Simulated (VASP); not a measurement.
Input:

```
Mg2Si
1.0
    0.00000     3.16078     3.16078
    3.16078     0.00000     3.16078
    3.16078     3.16078     0.00000
Mg Si
2 1
Direct
  0.25000   0.25000   0.25000
  0.75000   0.75000   0.75000
  0.00000   0.00000   0.00000
```

All values below come from PBEsol GGA, VASP's PBE PAW potentials (set 64) (plane waves; VASP). Numerical set-up: 480 eV cut-off, 6×6×6 Γ-centred mesh, Gaussian smearing of 0.050 eV, potentials Mg Si.

Each relaxation starts from this cell; other phases were not tried.

Problem. The cell is relaxed at 5 GPa. What happens?

Solution. The volume per atom goes from 21.05 to 19.53 Å³ (-7.2 %), and the cell becomes a = 6.1653 Å, b = 6.1653 Å, c = 6.1653 Å, α = 90.00°, β = 90.00°, γ = 90.00°, space group Fm-3m. The gap on the mesh, 0.10 eV at the start, closes.

Problem. The cell is relaxed at 30 GPa. What happens?

Solution. The volume per atom goes from 21.05 to 15.69 Å³ (-25.5 %), and the cell becomes a = b = c = 5.7314 Å, α = β = γ = 90.00°, space group Fm-3m. The gap on the mesh, 0.10 eV at the start, closes.

Failed runs are left out, and for metals the shear rows, which the mesh's noise covers.

The compound is Mg2Si in the antifluorite structure.
